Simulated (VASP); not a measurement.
Level of theory: PBE GGA, VASP's PBE PAW potentials (set 64) (plane waves; VASP).

The input files of a VASP run:

**INCAR**
```
SYSTEM = Bi2S3
PREC = Accurate; ENCUT = 300; LREAL = Auto
LASPH = .TRUE.
EDIFF = 1E-6; NELM = 100; ALGO = Normal
LMAXMIX = 4
ISMEAR = -1; SIGMA = 0.05
GGA = PE
ISIF = 2
LWAVE = .FALSE.; LCHARG = .FALSE.
```

**POSCAR**
```
Bi2S3
1
   11.8185060000     0.0000000000     0.0000000000
    0.0000000000     4.0753470000     0.0000000000
    0.0000000000     0.0000000000    11.3771360000
Bi S
8 12
Direct
  0.0175500000   0.2500000000   0.3263400000
  0.9824500000   0.7500000000   0.6736600000
  0.4824500000   0.7500000000   0.8263400000
  0.5175500000   0.2500000000   0.1736600000
  0.1564700000   0.7500000000   0.0326400000
  0.8435300000   0.2500000000   0.9673600000
  0.3435300000   0.2500000000   0.5326400000
  0.6564700000   0.7500000000   0.4673600000
  0.4517900000   0.7500000000   0.3712500000
  0.5482100000   0.2500000000   0.6287500000
  0.0482100000   0.2500000000   0.8712500000
  0.9517900000   0.7500000000   0.1287500000
  0.1216000000   0.7500000000   0.4435500000
  0.8784000000   0.2500000000   0.5564500000
  0.3784000000   0.2500000000   0.9435500000
  0.6216000000   0.7500000000   0.0564500000
  0.7106400000   0.2500000000   0.3086600000
  0.2893600000   0.7500000000   0.6913400000
  0.7893600000   0.7500000000   0.8086600000
  0.2106400000   0.2500000000   0.1913400000
```

KPOINTS:
```
Automatic mesh
0
Gamma
1 3 1
0 0 0
```

POTCAR, in this order: Bi_d S (PBE.64 set). Program: vasp_std.

Output of the run:

OUTCAR:
```
 ion  position               nearest neighbor table
   1  0.018  0.250  0.326-  13 2.73  13 2.73  20 2.75  14 3.09  12 3.13  12 3.13
   2  0.982  0.750  0.674-  14 2.73  14 2.73  19 2.75  13 3.09  11 3.13  11 3.13
   3  0.482  0.750  0.826-  15 2.73  15 2.73  18 2.75  16 3.09  10 3.13  10 3.13
   4  0.518  0.250  0.174-  16 2.73  16 2.73  17 2.75  15 3.09   9 3.13   9 3.13
   5  0.156  0.750  0.033-  12 2.65  20 2.80  20 2.80  11 3.03  11 3.03
   6  0.844  0.250  0.967-  11 2.65  19 2.80  19 2.80  12 3.03  12 3.03
   7  0.344  0.250  0.533-  10 2.65  18 2.80  18 2.80   9 3.03   9 3.03
   8  0.656  0.750  0.467-   9 2.65  17 2.80  17 2.80  10 3.03  10 3.03
   9  0.452  0.750  0.371-   8 2.65   7 3.03   7 3.03   4 3.13   4 3.13
  10  0.548  0.250  0.629-   7 2.65   8 3.03   8 3.03   3 3.13   3 3.13
  11  0.048  0.250  0.871-   6 2.65   5 3.03   5 3.03   2 3.13   2 3.13
  12  0.952  0.750  0.129-   5 2.65   6 3.03   6 3.03   1 3.13   1 3.13
  13  0.122  0.750  0.444-   1 2.73   1 2.73   2 3.09
  14  0.878  0.250  0.556-   2 2.73   2 2.73   1 3.09
  15  0.378  0.250  0.944-   3 2.73   3 2.73   4 3.09
  16  0.622  0.750  0.056-   4 2.73   4 2.73   3 3.09
  17  0.711  0.250  0.309-   4 2.75   8 2.80   8 2.80
  18  0.289  0.750  0.691-   3 2.75   7 2.80   7 2.80
  19  0.789  0.750  0.809-   2 2.75   6 2.80   6 2.80
  20  0.211  0.250  0.191-   1 2.75   5 2.80   5 2.80
  LATTYP: Found a simple orthorhombic cell.
 ALAT       =     4.0753470000
 B/A-ratio  =     2.7916974923
 C/A-ratio  =     2.8999999264
 Subroutine PRICEL returns:
 Original cell was already a primitive cell.
 Subroutine GETGRP returns: Found  8 space group operations
The static configuration has the point symmetry S_2 .
 The point group associated with its full space group is D_2h.
The dynamic configuration has the point symmetry S_2 .
 Subroutine INISYM returns: Found  8 space group operations
 Subroutine IBZKPT returns following result:
 Found      2 irreducible k-points:

 Following reciprocal coordinates:
            Coordinates               Weight
  0.000000  0.000000  0.000000      1.000000
  0.000000  0.333333  0.000000      2.000000
   k-points           NKPTS =      2   k-points in BZ     NKDIM =      2   number of bands    NBANDS=    115
   number of dos      NEDOS =    301   number of ions     NIONS =     20
   total plane-waves  NPLWV = 107520
   dimension x,y,z NGX =    70 NGY =   24 NGZ =   64
   dimension x,y,z NGXF=   140 NGYF=   48 NGZF=  128
   ions per type =               8  12
   PREC   = accura    normal or accurate (medium, high low for compatibility)
   ISTART =      0    job   : 0-new  1-cont  2-samecut
   ICHARG =      2    charge: 1-file 2-atom 10-const
   ISPIN  =      1    spin polarized calculation?
   LNONCOLLINEAR =      F non collinear calculations
   LSORBIT =      F    spin-orbit coupling
   INIWAV =      1    electr: 0-lowe 1-rand  2-diag
   ENCUT  =  300.0 eV  22.05 Ry    4.70 a.u.  16.69  5.76 16.07*2*pi/ulx,y,z
   NELM   =    100;   NELMIN=  2; NELMDL= -5     # of ELM steps
   EDIFF  = 0.1E-05   stopping-criterion for ELM
   LREAL  =      T    real-space projection
   NLSPLINE    = F    spline interpolate recip. space projectors
   LMAXMIX     =    4 max onsite mixed and CHGCAR
   VOSKOWN=      0    Vosko Wilk Nusair interpolation
   EDIFFG = 0.1E-04   stopping-criterion for IOM
   NSW    =      0    number of steps for IOM
   NBLOCK =      1;   KBLOCK =      1    inner block; outer block
   IBRION =     -1    ionic relax: 0-MD 1-quasi-New 2-CG
   NFREE  =      0    steps in history (QN), initial steepest desc. (CG)
   ISIF   =      2    stress and relaxation
   ISYM   =      2    0-nonsym 1-usesym 2-fastsym
   TEIN   =    0.0    initial temperature
   TEBEG  =    0.0;   TEEND  =   0.0 temperature during run
   SMASS  =  -3.00    Nose mass-parameter (am)
   PSTRESS=    0.0 pullay stress
   NELECT =     192.0000    total number of electrons
   EFERMI =   0.00;   METHOD = LEGACY
   ISMEAR =    -1;   SIGMA  =   0.05  broadening in eV -4-tet -1-fermi 0-gaus
   IALGO  =     38    algorithm
   LDIAG  =      T    sub-space diagonalisation (order eigenvalues)
...
```

**OSZICAR**
```
       N       E                     dE             d eps       ncg     rms          rms(c)
DAV:   1     0.176792643674E+04    0.17679E+04   -0.67759E+04   476   0.121E+03
DAV:   2     0.158400986117E+03   -0.16095E+04   -0.15503E+04   508   0.374E+02
DAV:   3    -0.797874133600E+02   -0.23819E+03   -0.23156E+03   560   0.169E+02
DAV:   4    -0.929698629503E+02   -0.13182E+02   -0.12975E+02   528   0.408E+01
DAV:   5    -0.937801404243E+02   -0.81028E+00   -0.80766E+00   656   0.892E+00    0.157E+01
DAV:   6    -0.871909843669E+02    0.65892E+01   -0.15132E+01   608   0.114E+01    0.112E+01
DAV:   7    -0.873290093247E+02   -0.13802E+00   -0.28751E+00   544   0.339E+00    0.661E+00
DAV:   8    -0.873452671847E+02   -0.16258E-01   -0.28408E-01   568   0.232E+00    0.672E-01
DAV:   9    -0.873330823183E+02    0.12185E-01   -0.59340E-02   600   0.932E-01    0.460E-01
DAV:  10    -0.873346370095E+02   -0.15547E-02   -0.10002E-02   608   0.249E-01    0.238E-01
DAV:  11    -0.873354932674E+02   -0.85626E-03   -0.73069E-04   544   0.841E-02    0.116E-01
DAV:  12    -0.873357921105E+02   -0.29884E-03   -0.45240E-04   520   0.675E-02    0.278E-02
DAV:  13    -0.873358449510E+02   -0.52840E-04   -0.10411E-04   544   0.269E-02    0.277E-02
DAV:  14    -0.873358591433E+02   -0.14192E-04   -0.16183E-05   424   0.110E-02    0.125E-02
DAV:  15    -0.873358632190E+02   -0.40757E-05   -0.89726E-06   424   0.938E-03    0.611E-03
DAV:  16    -0.873358635688E+02   -0.34986E-06   -0.15255E-06   392   0.410E-03
   1 F= -.87335864E+02 E0= -.87335863E+02  d E =-.245573E-06
```

OUTCAR:
```
------------------------ aborting loop because EDIFF is reached ----------------------------------------
  FORCE on cell =-STRESS in cart. coord.  units (eV):
  Direction    XX          YY          ZZ          XY          YZ          ZX
  --------------------------------------------------------------------------------------
  Total       -7.4402978     -8.5414674    -11.0217456      0.0000000      0.0000000      0.0000000
  in kB      -21.7540827    -24.9737031    -32.2255873      0.0000000      0.0000000      0.0000000
  external PRESSURE =     -26.3177910 kB  Pullay stress =       0.0000000 kB
  volume of cell :      547.97
      direct lattice vectors                 reciprocal lattice vectors
    11.818506000  0.000000000  0.000000000     0.084613064  0.000000000  0.000000000
     0.000000000  4.075347000  0.000000000     0.000000000  0.245377878  0.000000000
     0.000000000  0.000000000 11.377136000     0.000000000  0.000000000  0.087895583
 POSITION                                       TOTAL-FORCE (eV/Angst)
 -----------------------------------------------------------------------------------
      0.20741      1.01884      3.71281         0.405592      0.000000      0.104331
     11.61109      3.05651      7.66432        -0.405592      0.000000     -0.104331
      5.70184      3.05651      9.40138        -0.405592     -0.000000      0.104331
      6.11667      1.01884      1.97575         0.405592      0.000000     -0.104331
      1.84924      3.05651      0.37135        -0.213992      0.000000      0.321052
      9.96926      1.01884     11.00579         0.213992      0.000000     -0.321052
      4.06001      1.01884      6.05992         0.213992     -0.000000      0.321052
      7.75849      3.05651      5.31722        -0.213992      0.000000     -0.321052
      5.33948      3.05651      4.22376         0.113577     -0.000000      0.079349
      6.47902      1.01884      7.15337        -0.113577      0.000000     -0.079349
      0.56977      1.01884      9.91233        -0.113577      0.000000      0.079349
     11.24874      3.05651      1.46481         0.113577      0.000000     -0.079349
      1.43713      3.05651      5.04633        -0.112381      0.000000     -0.052263
     10.38138      1.01884      6.33081         0.112381      0.000000      0.052263
      4.47212      1.01884     10.73490         0.112381      0.000000     -0.052263
      7.34638      3.05651      0.64224        -0.112381      0.000000      0.052263
      8.39870      1.01884      3.51167        -0.285122      0.000000      0.292142
      3.41980      3.05651      7.86547         0.285122      0.000000     -0.292142
      9.32906      3.05651      9.20023         0.285122      0.000000      0.292142
      2.48945      1.01884      2.17690        -0.285122      0.000000     -0.292142
 -----------------------------------------------------------------------------------
    total drift:                               -0.000000     -0.000000      0.000000
  FREE ENERGIE OF THE ION-ELECTRON SYSTEM (eV)
  ---------------------------------------------------
  free  energy   TOTEN  =       -87.3358635688 eV

  energy  without entropy=      -87.3358633233  energy(sigma->0) =      -87.33586345
```
(Selected blocks of OUTCAR.)

### OUTCAR
```
 val. band max:        4.1215198867   @ k =   0.0000   0.0000   0.0000

 cond. band min:       5.7236741693   @ k =   0.0000   0.0000   0.0000


 Fermi energy:         4.9505201618

 k-point     1 :       0.0000    0.0000    0.0000
  band No.  band energies     occupation
      1     -18.2555      2.00000
      2     -18.2552      2.00000
      3     -18.2536      2.00000
      4     -18.2535      2.00000
      5     -18.2431      2.00000
      6     -18.2429      2.00000
      7     -18.2418      2.00000
      8     -18.2407      2.00000
      9     -18.2406      2.00000
     10     -18.2405      2.00000
     11     -18.2399      2.00000
     12     -18.2395      2.00000
     13     -18.2354      2.00000
     14     -18.2351      2.00000
     15     -18.2299      2.00000
     16     -18.2290      2.00000
     17     -18.2286      2.00000
     18     -18.2252      2.00000
     19     -18.2242      2.00000
     20     -18.2238      2.00000
     21     -18.2216      2.00000
     22     -18.2215      2.00000
     23     -18.2191      2.00000
     24     -18.2190      2.00000
     25     -18.2184      2.00000
     26     -18.2180      2.00000
     27     -18.2179      2.00000
     28     -18.2177      2.00000
     29     -18.2177      2.00000
     30     -18.2177      2.00000
     31     -18.2134      2.00000
     32     -18.2129      2.00000
     33     -18.2038      2.00000
     34     -18.2031      2.00000
     35     -18.2004      2.00000
     36     -18.2000      2.00000
     37     -18.1855      2.00000
     38     -18.1854      2.00000
     39     -18.1843      2.00000
     40     -18.1842      2.00000
     41      -9.2421      2.00000
     42      -8.9511      2.00000
     43      -8.4808      2.00000
     44      -8.4151      2.00000
     45      -8.3875      2.00000
     46      -8.1055      2.00000
     47      -7.6042      2.00000
     48      -7.2758      2.00000
     49      -7.1435      2.00000
     50      -7.0580      2.00000
     51      -6.9117      2.00000
...
```

At this cut-off the stress carries a Pulay error, which pulls relaxed volumes low. Unless said otherwise, spin-orbit coupling is left out, though it shifts the bands of the heavy elements here.

The structure is Bi2S3 in the Pnma (bismuthinite) phase, from a computed database's entry with the cell scaled. It was not relaxed at this level, and the cell is stretched, so the negative pressure and the forces are not those of equilibrium Bi2S3. The k-mesh is coarse (spacing up to 0.55 per Å, 2π included), so the numbers may not be converged in it.
